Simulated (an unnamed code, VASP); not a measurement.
# InTe in two plane-wave programs, part 2 of 2

Wanted: the spread between two codes on one cell, functional and k mesh. Of the first pair: The structure shown is the end of the unnamed-code relaxation below.

VASP 6.6.1 and the unnamed code.

So far. Step 3 (VASP: single point, PBE, relaxed cell, pair 1): The run ends at a pressure of 0.00 GPa, with forces up to 0.012 eV/Å.

## Step 5: unnamed code: relaxation, PBE

Level of this step: the unnamed code beside VASP: Kohn-Sham DFT, plane waves, PBE (unnamed code).

The two programs are compared at the cell with which this relaxation starts, whose forces are those of its first step.

The structure compared here is the start of the unnamed-code relaxation; VASP solves that cell, so the two are compared at the walk's first step.

input.yaml

```yaml
crystal:
  lattice:
    - [4.45, 0.0, 0.0]
    - [-2.225, 3.85381, 0.0]
    - [0.0, 0.0, 22.0]
  atoms:
    - { symbol: In, position: [0.333333, 0.666667, 0.563636] }
    - { symbol: In, position: [0.333333, 0.666667, 0.436364] }
    - { symbol: Te, position: [0.666667, 0.333333, 0.621591] }
    - { symbol: Te, position: [0.666667, 0.333333, 0.378409] }
  periodic: [true, true, false]
kpoints:
  mp_grid: { grid: [9, 9, 1] }
hamiltonian:
  xc: pbe
  pseudopotentials: { kind: paw, paw: { folder: soft_1 } }
scf:
  occupations: { method: gaussian, width: 0.02 }
output:
  forces: true
  stress: true
  eigenvalues: true
relax:
  adjacent_minimum: "off"
  f_tol: 0.005
  max_steps: 80
  cell: { stress_2d_tol: 0.02 }
```

On the command line:

```
$ dft run input.yaml --threads 4 --pin off --max-ram 16384MiB --backend cpu --events-out ev --progress --plain --runs-dir out
```

Numbers of over 12 decimals in the logs are rounded to 6 here.

The program printed:

```text
[...]
--- Relaxed structure (6 steps of the walk, 6 accepted, 1 SCFs on fresh bases) ---
[...]
cell:  # Å, volume = 574.0374 Å³
    - [4.383239, -3.705863332107058e-18, 0]
    - [-2.191620, 3.795997, 0]
    - [0, 0, 34.500008]
  atoms:
    - { symbol: In, position: [0.333333, 0.666667, 0.359746] }
    - { symbol: In, position: [0.333333, 0.666667, 0.277935] }
    - { symbol: Te, position: [0.666667, 0.333333, 0.399838] }
    - { symbol: Te, position: [0.666667, 0.333333, 0.237843] }
[key lines of the parts left out:]
SCF converged after 7 iterations
Free energy (F): -25157.298708 eV
Fermi energy:    -4.739065 eV
P = ½ c Tr σ = -0.0003 N/m
```

It took 34 s on 4 threads of Intel Xeon Platinum 8488C (Sapphire Rapids), shared host; peak memory 1.1 GiB.

## Step 6: VASP: single point, PBE, start cell, pair 2

The same cell, functional, mesh and smearing now go to VASP, with its own data sets.

INCAR

```
SYSTEM = InTe
PREC = Accurate
ENCUT = 400
EDIFF = 1E-06
NELM = 120
ISMEAR = 0
SIGMA = 0.02
LREAL = .FALSE.
ALGO = Normal
GGA = PE
NBANDS = 25
LORBIT = 11
LWAVE = .FALSE.
LCHARG = .FALSE.
ISIF = 2
LDIPOL = .TRUE.
IDIPOL = 3
DIPOL = 0.5 0.5 0.319
LVHAR = .TRUE.
LASPH = .TRUE.
GGA_COMPAT = .FALSE.
EFERMI = MIDGAP
NELMDL = -8
KPAR = 2
```

POSCAR

```
InTe
1.0
    4.4499980000      0.0000000000      0.0000000000
   -2.2249990000      3.8538120000      0.0000000000
    0.0000000000      0.0000000000     34.5000080000
In Te
2 2
Direct
    0.3333333333      0.6666666667      0.3594199746
    0.3333333333      0.6666666667      0.2782610369
    0.6666666667      0.3333333333      0.3963767777
    0.6666666667      0.3333333333      0.2413042339
```

KPOINTS

```
Automatic mesh
0
Gamma
9 9 1
0 0 0
```

PAW data sets: In_d and Te (PBE family, release 64).

On the command line:

```
$ mpirun -np 2 vasp_std
```

The program printed:

```text
[... set-up lines as in an earlier step ...]
 entering main loop
       N       E                     dE             d eps       ncg     rms          rms(c)
DAV:   1     0.247944666109E+03    0.24794E+03   -0.12659E+04   752   0.907E+02
DAV:   2     0.933581996672E+01   -0.23861E+03   -0.23606E+03   717   0.261E+02
DAV:   3    -0.121514951708E+02   -0.21487E+02   -0.21409E+02   789   0.999E+01
DAV:   4    -0.129131305729E+02   -0.76164E+00   -0.76115E+00   771   0.224E+01
[...]
DAV:  21    -0.127224628697E+02   -0.46723E-05   -0.59878E-08   575   0.137E-03    0.577E-04
DAV:  22    -0.127224663886E+02   -0.35188E-05   -0.70778E-08   488   0.889E-04    0.389E-04
DAV:  23    -0.127224670843E+02   -0.69570E-06   -0.46508E-09   446   0.457E-04
   1 F= -.12722467E+02 E0= -.12722467E+02  d E =0.000000E+00
```

From OUTCAR (step 6):

```text
  Total        0.0811528      0.0811528      1.2966283      0.0000000      0.0000000      0.0000000
  in kB        0.2197579      0.2197580      3.5112079      0.0000000      0.0000000      0.0000000
  external PRESSURE =       1.3169080 kB  Pullay stress =       0.0000000 kB

 POSITION                                       TOTAL-FORCE (eV/Angst)
 -----------------------------------------------------------------------------------
     -0.00000      2.56921     12.39999         0.000000      0.000000     -0.208848
     -0.00000      2.56921      9.60001         0.000000      0.000000      0.208848
      2.22500      1.28460     13.67500        -0.000000      0.000000      0.359606
      2.22500      1.28460      8.32500        -0.000000      0.000000     -0.359606
 -----------------------------------------------------------------------------------
    total drift:                                0.000001      0.000013     -0.000061

  FREE ENERGIE OF THE ION-ELECTRON SYSTEM (eV)
  ---------------------------------------------------
  free  energy   TOTEN  =       -12.7224670843 eV

  energy  without entropy=      -12.7224670843  energy(sigma->0) =      -12.72246708

[... 1 part as in an earlier step ...]

[... 2 further parts left out ...]
[key lines of the parts left out:]
E-fermi :  -2.4863
```

The run ends at a pressure of 0.13 GPa, with forces up to 0.36 eV/Å.

## Step 7: Side by side

What differs besides the data sets and the points named for the pairs above, as far as they apply: the data sets hold 58 valence electrons in the unnamed code (on its PAW soft_1 files) and 38 in VASP; the unnamed code takes its cutoff from its data sets, VASP runs at 400 eV. Total energies have different zeros and are not compared.

Forces (eV/Å; atoms numbered as in POSCAR):

| atom | unnamed code x, y, z | VASP x, y, z |
| --- | --- | --- |
| In1 | 0.000, 0.000, -0.198 | 0.000, 0.000, -0.209 |
| In2 | 0.000, 0.000, 0.198 | 0.000, 0.000, 0.209 |
| Te3 | 0.000, 0.000, 0.348 | 0.000, 0.000, 0.360 |
| Te4 | 0.000, 0.000, -0.348 | 0.000, 0.000, -0.360 |

The forces differ by 6.5 meV/Å r.m.s., which is 3.9 % of the r.m.s. force of 0.170 eV/Å (both taken over all components). Where the cell holds vacuum, a pressure given here is an average over it and none of the material.

## Step 8: unnamed code: relaxation, PBE

This run makes the geometry at which the two programs are then compared.

The structure compared here is the end of the unnamed-code relaxation.

This is the run of step 5 again, met here at its other cell.

## Step 9: VASP: single point, PBE, relaxed cell, pair 3

The same cell, functional, mesh and smearing now go to VASP, with its own data sets.

INCAR is that of step 6.

POSCAR

```
InTe
1.0
    4.3832393420      0.0000000000      0.0000000000
   -2.1916196710      3.7959966211      0.0000000000
    0.0000000000      0.0000000000     34.5000080000
In Te
2 2
Direct
    0.3333333333      0.6666666667      0.3597463022
    0.3333333333      0.6666666667      0.2779347093
    0.6666666667      0.3333333333      0.3998381146
    0.6666666667      0.3333333333      0.2378428969
```

KPOINTS is that of step 6.

On the command line:

```
$ mpirun -np 2 vasp_std
```

The program printed:

```text
[... set-up lines as in an earlier step ...]
 entering main loop
       N       E                     dE             d eps       ncg     rms          rms(c)
[... 25 cycles as in an earlier step ...]
   1 F= -.12763495E+02 E0= -.12763495E+02  d E =0.000000E+00
```

OUTCAR, selected parts (step 9):

```text
[... 6 parts as in an earlier step ...]

[... 1 further part left out ...]
[key lines of the parts left out:]
E-fermi :  -2.3738
```

The run ends at a pressure of 0.00 GPa, with forces up to 0.012 eV/Å.

## Step 10: Comparison

What differs besides the data sets and the points named for the pairs above, as far as they apply: the data sets hold 58 valence electrons in the unnamed code (on its PAW soft_1 files) and 38 in VASP. Total energies have different zeros and are not compared.

Both answers:

| quantity | unnamed code | VASP | difference |
| --- | --- | --- | --- |
| gap on the k mesh (eV) | 1.345 | 1.321 | +0.025 |

The largest component of a force difference here is 12 meV/Å. A gap on the mesh is an upper bound, since the band edges may lie between its points. Where the cell holds vacuum, a pressure given here is an average over it and none of the material.

## Step 11: Summary of results

```json
{"difference in gap on the k mesh (single point, PBE, relaxed cell, pair 1)": "0.025 eV", "r.m.s. force difference (single point, PBE, relaxed cell, pair 1)": "6.7 meV/Å", "r.m.s. force difference (single point, PBE, start cell, pair 2)": "6.5 meV/Å", "difference in gap on the k mesh (single point, PBE, relaxed cell, pair 3)": "0.025 eV", "r.m.s. force difference (single point, PBE, relaxed cell, pair 3)": "6.7 meV/Å"}
```

The r.m.s. force difference is 6.7 meV/Å (single point, PBE, relaxed cell, pair 1), within the 12 meV/Å picked in this series as the mark of a large difference. The data sets hold unlike numbers of valence electrons (58 in the unnamed code and 38 in VASP), so part of the differences may come from the potentials. Pairs 1 and 3 hold one cell, so they aren't independent. How closely two codes agree says nothing of how well the functional describes the real material.

[Lines on the potential files, build, host, timing and source positions are cut from VASP's logs without a mark.]

[Logs are printed without paths, hosts, clocks, repeated set-up lines and the standing remarks that a program may print on its own settings, such as how far it seeks lower states.]

[Hosts, paths, dates, database ids (printed as entryN), source tags and the programs' standing remarks are cut or masked in the printed files.]

[VASP runs that did not converge can be left out without a line of their own.]
